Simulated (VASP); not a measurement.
# InHBrClO: constrained RPA: how the levels kept from screening move one pair's Coulomb integrals

InHBrClO, molecule in box, 5 atoms in the cell. PBE, constrained RPA for the effective Coulomb interaction; PAW potentials O_GW, In_d_GW, Cl_GW, Br_GW, H_GW (PBE set).

Room added around the molecule (Å): 8; Target states: HOMO and LUMO; Empty bands asked for: 409; Cutoff of the response function (eV): 80.

## Input

INCAR.step1:
```
SYSTEM = InHBrClO
ENCUT = 420
PREC = Accurate
ISMEAR = -1
SIGMA = 0.02
LASPH = .True.
EDIFF = 1E-7
GGA = PE
ALGO = Normal
NELM = 150
LWAVE = .True.
LCHARG = .False.
```

INCAR.step2, as INCAR.step1 but for:
```
- NELM = 150
+ NELM = 40
+ NELMIN = 12
+ NBANDS = 426
+ LOPTICS = .True.
```

INCAR.step3:
```
SYSTEM = InHBrClO
ENCUT = 420
PREC = Accurate
ISMEAR = -1
SIGMA = 0.02
LASPH = .True.
GGA = PE
ALGO = CRPA
NBANDS = 428
ENCUTGW = 80
PRECFOCK = Fast
LOCALIZED_BASIS = BLOCH
LWAVE = .False.
LCHARG = .False.
NTARGET_STATES = 17 18
```

INCAR.step4, as INCAR.step3 but for:
```
+ NCRPA_BANDS = 17 18
```

INCAR.step5 to INCAR.step6 change the same tag again: NCRPA_BANDS = 16 17 18 19, 15 16 17 18 19 20.

KPOINTS:
```
k-points
0
Gamma
  1 1 1
```

POSCAR:
```
InHBrClO
1.0
   11.5100000000      0.0000000000      0.0000000000
    0.0000000000     11.6200000000      0.0000000000
    0.0000000000      0.0000000000     10.1600000000
O In Cl Br H
1 1 1 1 1
Direct
    0.4806125200      0.6230809000      0.5226427200
    0.4941138100      0.4551549100      0.5093061000
    0.6523675100      0.3671428600      0.6064419300
    0.3476324900      0.3441308100      0.3935580700
    0.5444092100      0.6558691900      0.5709399500
```

Commands (each step's output is kept before the next begins):
```
cat potpaw_PBE.64/O_GW/POTCAR potpaw_PBE.64/In_d_GW/POTCAR potpaw_PBE.64/Cl_GW/POTCAR potpaw_PBE.64/Br_GW/POTCAR potpaw_PBE.64/H_GW/POTCAR > POTCAR
cp INCAR.step1 INCAR
mpirun -np 4 vasp_std > vasp.out
cp INCAR.step2 INCAR
mpirun -np 4 vasp_std > vasp.out
cp INCAR.step3 INCAR
mpirun -np 4 vasp_std > vasp.out
rm WFULL*.tmp
cp INCAR.step4 INCAR
mpirun -np 4 vasp_std > vasp.out
rm WFULL*.tmp
cp INCAR.step5 INCAR
mpirun -np 4 vasp_std > vasp.out
rm WFULL*.tmp
cp INCAR.step6 INCAR
mpirun -np 4 vasp_std > vasp.out
```

## Result

- Smallest screened Coulomb mean in the table (eV): 6.05
- Largest (eV): 6.09

The same integrals with different levels kept from screening:

| Transitions left out of the screening | Number of target states | Screened Coulomb mean (eV) | Screened exchange between states (eV) | Bare exchange between states (eV) |
|---|---|---|---|---|
| nothing | 2 | 6.05 | 0.16 | 0.29 |
| HOMO and LUMO (bands 17 to 18) | 2 | 6.05 | 0.18 | 0.29 |
| HOMO-1 to LUMO+1 (bands 16 to 19) | 2 | 6.07 | 0.18 | 0.29 |
| HOMO-2 to LUMO+2 (bands 15 to 20) | 2 | 6.09 | 0.19 | 0.29 |

Target levels:

| Band | Energy (eV) | Occupation |
|---|---|---|
| 17 | -6.96 | 1.00 |
| 18 | -2.98 | 0.00 |

Limits: another level lies only 0.05 eV from the targets, so small changes of the settings can swap it in.

VASP 6.6.1 took 774 s on 4 cores (AMD EPYC 7R13 (Zen 3)), a shared host.
